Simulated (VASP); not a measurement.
These are PBEsol GGA, VASP's PBE PAW potentials (set 64) (plane waves; VASP 6.6.1) values and carry that method's errors.

A VASP calculation is set up with these files.

**POSCAR**
```
MoW
3.1441470
 -1.0000001157   0.9968452628   0.9968452628
  0.5000000579  -0.5010130079   0.5010130079
  0.5000000579   0.5010130079  -0.5010130079
W Mo
1 1
Cart
  0.0000000000   0.0000000000   0.0000000000
 -0.5000000579   0.4984226314   0.4984226314
```

KPOINTS:
```
k-points along high-symmetry lines
8
Line-mode
Reciprocal
  0.000000   0.000000   0.000000 ! GAMMA
  0.000000  -0.500000   0.500000 ! Y

  0.000000  -0.500000   0.500000 ! Y
 -0.250000  -0.375000   0.625000 ! C_0

 -0.750000   0.375000   0.375000 ! SIGMA_0
  0.000000   0.000000   0.000000 ! GAMMA

  0.000000   0.000000   0.000000 ! GAMMA
  0.500000   0.000000   0.000000 ! Z

  0.500000   0.000000   0.000000 ! Z
 -0.250000   0.375000   0.375000 ! A_0

  0.250000  -0.375000   0.625000 ! E_0
  0.500000  -0.500000   0.500000 ! T

  0.500000  -0.500000   0.500000 ! T
  0.000000  -0.500000   0.500000 ! Y

  0.000000   0.000000   0.000000 ! GAMMA
 -0.500000   0.000000   0.500000 ! S

 -0.500000   0.000000   0.500000 ! S
  0.000000   0.000000   0.500000 ! R

  0.000000   0.000000   0.500000 ! R
  0.500000   0.000000   0.000000 ! Z

  0.500000   0.000000   0.000000 ! Z
  0.500000  -0.500000   0.500000 ! T
```

INCAR:
```
SYSTEM = MoW
PREC = Accurate; ENCUT = 400; LREAL = .FALSE.
LASPH = .TRUE.; ICHARG = 11
EDIFF = 1E-7; NELM = 100; ALGO = Normal
LMAXMIX = 6
ISMEAR = 0; SIGMA = 0.05
GGA = PS
LWAVE = .FALSE.; LCHARG = .FALSE.; LORBIT = 11
```

POTCAR, in this order: W_sv Mo_sv (PBE.64 set). Program: vasp_std. Read from the step before: CHGCAR.

The run wrote:

File OSZICAR:
```
       N       E                     dE             d eps       ncg     rms          rms(c)
DAV:   1     0.239243173253E+03    0.23924E+03   -0.14738E+04  3184   0.147E+03
DAV:   2    -0.186603106616E+02   -0.25790E+03   -0.25292E+03  3542   0.453E+02
DAV:   3    -0.262038774845E+02   -0.75436E+01   -0.72834E+01  4018   0.719E+01
DAV:   4    -0.263056996244E+02   -0.10182E+00   -0.96219E-01  3824   0.739E+00
DAV:   5    -0.263074044759E+02   -0.17049E-02   -0.17042E-02  3708   0.810E-01
DAV:   6    -0.263074393237E+02   -0.34848E-04   -0.34839E-04  3874   0.107E-01
DAV:   7    -0.263074398925E+02   -0.56877E-06   -0.56949E-06  3796   0.146E-02
DAV:   8    -0.263074399017E+02   -0.91413E-08   -0.88033E-08  2780   0.231E-03
   1 F= -.26307440E+02 E0= -.26306628E+02  d E =-.162360E-02
```

### OUTCAR
```
 val. band max:       12.5534245114   @ k =   0.5000  -0.0714   0.0714

 cond. band min:      12.5844744523   @ k =  -0.1429   0.0000   0.5000



 k-point     1 :       0.0000    0.0000    0.0000
  band No.  band energies     occupation
      1     -61.9785      2.00000
      2     -48.9928      2.00000
      3     -26.4116      2.00000
      4     -25.8168      2.00000
      5     -25.5688      2.00000
      6     -22.9816      2.00000
      7     -22.6263      2.00000
      8     -22.4308      2.00000
      9       3.3614      2.00000
     10       6.3166      2.00000
     11       8.5252      2.00000
     12      10.6900      2.00000
     13      10.7436      2.00000
     14      10.7876      2.00000
     15      13.3245      0.00000
     16      13.7262      0.00000
     17      13.8499      0.00000
     18      14.3435      0.00000

 k-point     2 :       0.0000   -0.0714    0.0714
  band No.  band energies     occupation
      1     -61.9723      2.00000
      2     -48.9816      2.00000
      3     -26.3975      2.00000
      4     -25.8413      2.00000
      5     -25.6301      2.00000
      6     -22.9751      2.00000
      7     -22.6507      2.00000
      8     -22.4936      2.00000
      9       3.6068      2.00000
     10       6.5052      2.00000
     11       8.7649      2.00000
     12      10.5523      2.00000
     13      10.7077      2.00000
     14      11.0158      2.00000
     15      12.1255      2.00000
     16      13.4211      0.00000
     17      13.9914      0.00000
     18      14.0016      0.00000

 k-point     3 :       0.0000   -0.1429    0.1429
  band No.  band energies     occupation
      1     -61.9550      2.00000
      2     -48.9503      2.00000
      3     -26.3586      2.00000
      4     -25.9098      2.00000
      5     -25.7999      2.00000
      6     -22.9581      2.00000
      7     -22.7197      2.00000
      8     -22.6684      2.00000
      9       4.2906      2.00000
     10       6.9761      2.00000
...
```

The density is held fixed in this step, so its total energy and stress have no physical meaning. The crystal is a metal here: band 15 is filled at some k-points and empty at others. The "val. band max" and "cond. band min" are only the sampled levels nearest the Fermi level, and their difference is no band gap. Unless said otherwise, spin-orbit coupling is left out, though it shifts the bands of the heavy elements here.

The structure was generated: MoW was put into an ordered model structure (Cmmm), which need not be its known phase. It was relaxed first.
